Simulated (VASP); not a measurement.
Consider the following.

```yaml
crystal:
  lattice:
    - [0.00000, 2.52605, 2.52605]
    - [2.52605, 0.00000, 2.52605]
    - [2.52605, 2.52605, 0.00000]
  atoms:
    - { symbol: In, position: [0.00000, 0.00000, 0.00000] }
    - { symbol: N, position: [0.25000, 0.25000, 0.25000] }
```

Calculation: PBE GGA, VASP's PBE PAW potentials (set 64) (plane waves; VASP 6.6.1). Numerical set-up: 600 eV cut-off, 12×12×12 Γ-centred mesh, first-order Methfessel-Paxton smearing of 0.10 eV, potentials In_d N.

Unless said otherwise, spin-orbit coupling is left out, though it shifts the bands of the heavy elements here.

Each row applies one change to this cell, which was relaxed at other settings and keeps the small stress of the first row; at a fixed cut-off the stress holds a Pulay part, so it need not integrate to ΔE exactly. Stress is in GPa, positive when the cell is compressed.

```
change                                    ΔE (meV/atom)         σxx         σyy         σzz  largest shear component, with its sign (GPa)  largest force (eV/Å)
----------------------------------------  -------------  ----------  ----------  ----------  --------------------------------------------  --------------------
none                                                0.0       -0.08       -0.08       -0.08                                          0.00                 0.000
isotropic strain of +4.0 %                         74.9      -10.85      -10.85      -10.85                                          0.00                 0.000
biaxial strain of +2.0 % in the xy plane            9.7       -4.84       -4.84       -3.71                                          0.00                 0.000
atom 1 (In) moved by 0.200 Å along x               83.7       -0.16        3.08        3.08                                          7.94                 1.633
atom 1 (In) moved by 0.050 Å along y         (withheld)  (withheld)  (withheld)  (withheld)                                    (withheld)            (withheld)
isotropic strain of -0.5 %                          1.5        1.80        1.80        1.80                                          0.00                 0.000
biaxial strain of -2.0 % in the xz plane     (withheld)  (withheld)  (withheld)  (withheld)                                    (withheld)            (withheld)
```

What belongs in the gaps?

- atom 1 (In) moved by 0.050 Å along y, ΔE (meV/atom): 5.3
- atom 1 (In) moved by 0.050 Å along y, σxx: 0.12
- atom 1 (In) moved by 0.050 Å along y, σyy: -0.08
- atom 1 (In) moved by 0.050 Å along y, σzz: 0.12
- atom 1 (In) moved by 0.050 Å along y, largest shear component, with its sign (GPa): 1.97
- atom 1 (In) moved by 0.050 Å along y, largest force (eV/Å): 0.427
- biaxial strain of -2.0 % in the xz plane, ΔE (meV/atom): 11.3
- biaxial strain of -2.0 % in the xz plane, σxx: 5.63
- biaxial strain of -2.0 % in the xz plane, σyy: 4.54
- biaxial strain of -2.0 % in the xz plane, σzz: 5.63
- biaxial strain of -2.0 % in the xz plane, largest shear component, with its sign (GPa): 0.00
- biaxial strain of -2.0 % in the xz plane, largest force (eV/Å): 0.000

Failed runs are left out, and for metals the shear rows, which the mesh's noise covers.

The compound is InN in the zinc blende structure, a metastable form; wurtzite is the usual one.
